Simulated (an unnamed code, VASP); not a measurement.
# Sc2C: VASP beside the unnamed code, part 2 of 2

Wanted: the spread between two codes on one cell, functional and k mesh. The cell is taken from a series of runs on this material, whose earlier steps may have relaxed, scaled, displaced or heated it; both programs get it as it stands.

VASP 6.6.1 and the unnamed code.

So far: The starting structure; VASP: zone-centre phonons, PBEsol.

## 3. The unnamed code: zone-centre phonons, PBEsol

Level of this step: the unnamed code beside VASP: Kohn-Sham DFT, plane waves, PBEsol (unnamed code).

The unnamed code runs on its default PAW (the set named soft_2) files.

The same cell, functional, mesh and smearing now go to the unnamed code, which takes its cutoff from its data sets.

Contents of input.yaml:

```yaml
crystal:
  lattice:
    - [3.2763015977, 0.0, 0.0]
    - [-1.6381507989, 2.8373604141, 0.0]
    - [0.0, 0.0, 28.6]
  atoms:
    - { symbol: C, position: [0.0, 0.0, 0.3496503497] }
    - { symbol: Sc, position: [0.3333333333, 0.6666666667, 0.3918202981] }
    - { symbol: Sc, position: [0.6666666667, 0.3333333333, 0.3074804012] }
  periodic: [true, true, false]
kpoints:
  mp_grid: { grid: [18, 18, 1] }
hamiltonian:
  xc: pbesol
scf:
  occupations: { method: methfessel_paxton, width: 0.15 }
output:
  eigenvalues: true
phonons:
  method: dfpt
```

The run is started by

```bash
> dft run input.yaml --threads 8 --pin off --max-ram 14336MiB --backend cpu --events-out ev --progress --plain --runs-dir out
```

Numbers of over 12 decimals in the logs are rounded to 6 here.

What it wrote:

```text
Warning: crystal.symmetry: narrowed to the stabiliser of the run's FFT grids — unitary ops 12 → 6. A phonons.method: dfpt run fills in the rows of the dynamical matrix that it does not solve by its symmetry operations, which is exact only for operations that map its FFT grids onto themselves: filled in by any other, the frequencies could depend on the order in which like atoms are typed, or, by more than the grids' own error, on where the crystal sits among the grids' points. Excluded: 6 operations. The run can therefore solve more perturbations, solve them on more k-points, or both, and cost more. [rest of the remark cut]
Engine: dft, aarch64-unknown-linux-gnu
Pseudopotentials: kind: paw
Pseudopotential: C, paw, valence charge 4, recommended cutoff 420 eV (normal), C.paw
Pseudopotential: Sc, paw, valence charge 11, recommended cutoff 420 eV (normal), Sc.paw
Functional definition: PBEsol
  exchange = pbesol_x
  correlation = pbesol_c
Crystal: 3 atoms, lattice volume = 265.867 Å³
Basis set: ecut = 420 eV, 5303 PW (Γ), exchange–correlation on 48×48×384 points (8 copies of the dense FFT grid, shifted against one another)
Bands: 17, of which v1, the nominal top of the filled ones, is band 13 counted from 1 (12 counted from 0)
Symmetry: 12 space group operations
k-points: 91 of 324 (irreducible under 2 space group operations, time reversal used)
Non-local potential: C, projectors of the file, l = 0: 2, l = 1: 2, l = 2: 1
Non-local potential: Sc, projectors of the file, l = 0: 3, l = 1: 2, l = 2: 3, l = 3: 1
PAW form: soft (Blöchl's): semilocal exchange-correlation on the pseudo side does not see the compensation charge
PAW frozen core: C, regenerated for the run's functional, and the local potential with it (the file was generated under x = pbe(κ = 0.804, μ = 0.219515), c = pbe(β = 0.066725))
PAW frozen core: Sc, regenerated for the run's functional, and the local potential with it (the file was generated under x = pbe(κ = 0.804, μ = 0.219515), c = pbe(β = 0.066725))
PAW one-centre angular grid: C, 110 points (default); XC on 64 Gauss nodes
PAW one-centre angular grid: Sc, 590 points (default); XC on 64 Gauss nodes
Initial density: superposition of atomic densities (neutral atoms: chi_scale 0, normalization atom), corrected by the library's trained network
Initial wavefunctions: pseudopotential atomic-orbital guess
Functional: x = pbesol(κ = 0.804, μ = 0.123457), c = pbesol(β = 0.046)
SCF iter   1: F=—  HF=-4469.630391 eV  |F-HF|=—  |Δ(HF+E_count)|=         —  Δρ=3.79e-3  dr2=8.36e-2  ethr=1.77e-3  ⟨swp⟩=8.1  Hψ=9921  notcnv=0
preconditioner: auto → LDOS  [metal: Δε(μ)=0.022 eV  Ē_g=4.822 eV  σ=0.150 eV  W_gap=0.12  n_scr=16 (ndim 8)  ℏωp=7.2 eV  f_vac=0.725  D(μ)=2.97/eV (n_scr^D=12)  β→1.0]
SCF iter   2: F=—  HF=-4469.623408 eV  |F-HF|=—  |Δ(HF+E_count)|=   6.98e-3  S|Δr|=    0.00e0  Δρ=2.78e-3  dr2=2.60e-2  ethr=3.21e-4  ⟨swp⟩=3.0  Hψ=3455  notcnv=0
SCF iter   3: F=—  HF=-4469.619502 eV  |F-HF|=—  |Δ(HF+E_count)|=   3.91e-3  S|Δr|=    0.00e0  Δρ=6.15e-4  dr2=1.29e-3  ethr=9.99e-5  ⟨swp⟩=2.7  Hψ=2253  notcnv=0
SCF iter   4: F=—  HF=-4469.619569 eV  |F-HF|=—  |Δ(HF+E_count)|=   6.64e-5  S|Δr|=    0.00e0  Δρ=1.42e-4  dr2=1.03e-4  ethr=4.95e-6  ⟨swp⟩=3.2  Hψ=2653  notcnv=0
SCF iter   5: F=—  HF=-4469.619613 eV  |F-HF|=—  |Δ(HF+E_count)|=   4.44e-5  S|Δr|=    0.00e0  Δρ=6.80e-5  dr2=3.00e-5  ethr=3.96e-7  ⟨swp⟩=3.4  Hψ=3223  notcnv=0
SCF iter   6: F=—  HF=-4469.619615 eV  |F-HF|=—  |Δ(HF+E_count)|=   1.63e-6  S|Δr|=    0.00e0  Δρ=1.60e-5  dr2=2.80e-6  ethr=1.16e-7  ⟨swp⟩=2.4  Hψ=2761  notcnv=0
SCF iter   7: F=—  HF=-4469.619615 eV  |F-HF|=—  |Δ(HF+E_count)|=   3.57e-8  S|Δr|=    0.00e0  Δρ=1.18e-5  dr2=7.28e-7  ethr=1.08e-8  ⟨swp⟩=3.1  Hψ=3241  notcnv=0
SCF iter   8: F=—  HF=-4469.619615 eV  |F-HF|=—  |Δ(HF+E_count)|=   2.13e-8  S|Δr|=    0.00e0  Δρ=2.42e-6  dr2=1.76e-8  ethr=2.80e-9  ⟨swp⟩=2.3  Hψ=2689  notcnv=0
SCF iter   9: F=—  HF=-4469.619615 eV  |F-HF|=—  |Δ(HF+E_count)|=   6.07e-8  S|Δr|=    0.00e0  Δρ=8.86e-7  dr2=2.38e-9  ethr=6.78e-11  ⟨swp⟩=3.7  Hψ=3649  notcnv=0
SCF iter  10: F=—  HF=-4469.619615 eV  |F-HF|=—  |Δ(HF+E_count)|=   5.94e-9  S|Δr|=    0.00e0  Δρ=1.31e-7  dr2=4.97e-11  ethr=9.14e-12  ⟨swp⟩=3.1  Hψ=3161  notcnv=0
SCF iter  11: F=-4469.619615 eV  HF=-4469.619615 eV  |F-HF|=4.46e-11  |Δ(HF+E_count)|=  4.19e-10  S|Δr|=    0.00e0  Δρ=3.67e-8  dr2=2.51e-12  ethr=1.00e-12  ⟨swp⟩=11.8  Hψ=10983  notcnv=0
SCF 1 converged in 11 iterations: F = -4469.619615 eV  dr2 = 2.51e-12
  greatest PAW one-centre occupation: 0.998 electrons in one spin orbital (limit 2), on the Sc atom at site 2 (counted from 0), in its partial waves of l = 0
DFPT response loops at Γ: preconditioner auto → none (partly filled bands, converged f_vac=0.720); β = 0.50; Broyden in place of MSR1
SCF converged after 11 iterations
Stability not checked: this state was not tested for a lower state beside it, because cold or Methfessel-Paxton smearing, or corrected tetrahedra, fill the levels in a way that the test cannot read (fill_not_monotonic; see scf.lower_state_search)
Free energy (F): -4469.619615 eV
Harris-Foulkes:  -4469.619615 eV  (|F-HF|=4.46e-11)
Internal energy: -4469.623717 eV  (E = F + TS)
E sigma→0 (E₀):  -4469.620640 eV
Entropy (-TS):   0.004102 eV (1.367 meV/atom)
Fermi energy:    -4.150065 eV
--- Per-component energies (eV) ---
  E_band       = -670.746794
  E_kinetic    = 612.575706
  E_local      = -39564.893327  (includes V_loc(G=0)·N_el)
  E_nonlocal   = 194.588040
  E_hartree    = 19321.278356
  E_xc         = -255.066204
  E_vxc        = -317.373044  (∫ρ·V_xc dr)
  E_paw        = -1959.007387  (= ΣΔE_a)
  E_vpaw       = -238.200989  (= ΣTr[D̂ρ^β])
  E_aug_tail   = 0.000031  (compensation charges beyond the density's cutoff)
  E_ewald      = 17180.621918
  E_core_change = 0.279151  (= ΣΔE_core)
  E_smearing   = 0.004102  (= −TS)
  E_closure    = 0.000000  (closes the sum)
  Σ components = -4469.619615   (vs F -4469.619615, Δ=0.00e0)
--- Band table (eV; the first three rows and the last of 91) ---
  k-point 0: bands = [... 9 lower, -8.5836, -5.8222, -5.8222, -5.2133, -4.4928, -2.7805, -2.5219, -2.5219]
  k-point 1: bands = [... 9 lower, -8.5205, -5.9860, -5.8135, -5.0865, -4.4751, -2.7643, -2.6125, -2.4804]
  k-point 2: bands = [... 9 lower, -8.3373, -6.3069, -5.7913, -4.8696, -4.4176, -2.8952, -2.6870, -2.3619]
  k-point 90: bands = [... 9 lower, -7.4783, -6.5571, -6.3427, -4.0822, -3.7844, -3.2693, -2.5834, -1.4616]
--- Phonons (Γ-DFPT): 6 representative perturbations + reference, on 91 of 324 k-points (Σ response iterations 30) ---
  ASR residual: 6.614e-5 → 0.000e0 eV/Å²; symmetrization residual: 6.123e-6 eV/Å²
  The last average, over the group as it would stand without the narrowing to the FFT grids, took up to 3.567e-7 eV/Å² of the zone centre's force constants
  ASR residual per site (eV/Å²): 3.75e-5 6.55e-5 6.61e-5
  Γ frequencies (cm⁻¹): 0.00 0.00 0.00 216.22 216.22 294.13 300.94 495.98 495.98
  non-analytic LO–TO correction: not included (Born effective charges unavailable; polar crystals: no LO–TO splitting at Γ)
```

The job ended after 39 s (8 threads of Arm Neoverse V2, shared host).

In the SCF lines HF is the Harris–Foulkes energy and dr2 the Hartree energy of the density residual, in eV; the loop may stop once dr2 is under the threshold and the program's other checks hold. Hψ counts applications of the Hamiltonian.

## 4. Comparison

Known differences besides the potentials themselves: the unnamed code cuts the interaction across the vacuum, VASP repeats the sheet without a dipole correction; the cutoff is 420 eV in the unnamed code and 600 eV in VASP; the unnamed code makes its cores anew for this functional, VASP keeps those of its PBE data sets. Total energies have different zeros and are not compared.

Both answers:

```
                  quantity  unnamed  VASP  difference
optical mode 1 to 2 (cm⁻¹)   216.2  217.1     -0.41 %
     optical mode 3 (cm⁻¹)   294.1  298.3     -1.41 %
     optical mode 4 (cm⁻¹)   300.9  301.3     -0.13 %
optical mode 5 to 6 (cm⁻¹)   496.0  499.2     -0.64 %
```

Modes are paired by rising frequency, not by their patterns, so a pair may set unlike modes beside each other; they are those without the splitting of longitudinal modes. Where the cell holds vacuum, a pressure given here is an average over it and none of the material.

## 5. Outcome

* r.m.s. difference of the optical zone-centre modes, each program's sorted by frequency (zone-centre phonons, PBEsol): 2.6 cm⁻¹
* difference in optical mode 3 (zone-centre phonons, PBEsol): -1.4 %

In words: The r.m.s. difference of the optical zone-centre modes, each program's sorted by frequency is 2.6 cm⁻¹ (zone-centre phonons, PBEsol). Among the rows given in per cent, the largest difference of the zone-centre phonons, PBEsol pair is in optical mode 3, -1.4 %. How closely two codes agree says nothing of how well the functional describes the real material.

[Lines on the potential files, build, host, timing and source positions are cut from VASP's logs without a mark.]

[Logs are printed without paths, hosts, clocks, repeated set-up lines and the standing remarks that a program may print on its own settings, such as how far it seeks lower states.]

[Hosts, paths, dates, database ids (printed as entryN), source tags and the programs' standing remarks are cut or masked in the printed files.]

[VASP runs that did not converge can be left out without a line of their own.]
